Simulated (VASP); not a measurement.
A 71-atom supercell of SiC (4h) holds C vacancy in charge state +1. It is relaxed twice, with the total moment held at 1 and at 3 μB. The numbers are results of PBE GGA, VASP's PBE PAW potentials (set 64) (plane waves; VASP 6.6.1), not measurements. Numerical set-up: PREC = Normal, LREAL = Auto, ISYM = 0, NELECT = 283.0, EDIFF = 1E-5, 400 eV cut-off, 1×1×1 Γ-centred mesh, Gaussian smearing of 0.050 eV, potentials Si C.

The cell is charged, with a uniform compensating background. The supercell is sampled at Γ alone, which is coarse: total energies, pressure and levels can be off, energies of defects by several tenths of an eV.

Which spin state lies lower, and by how much?

The state with 1 μB lies lower, by 2.29 eV.

The cell is a supercell with a defect, built from SiC (4h).
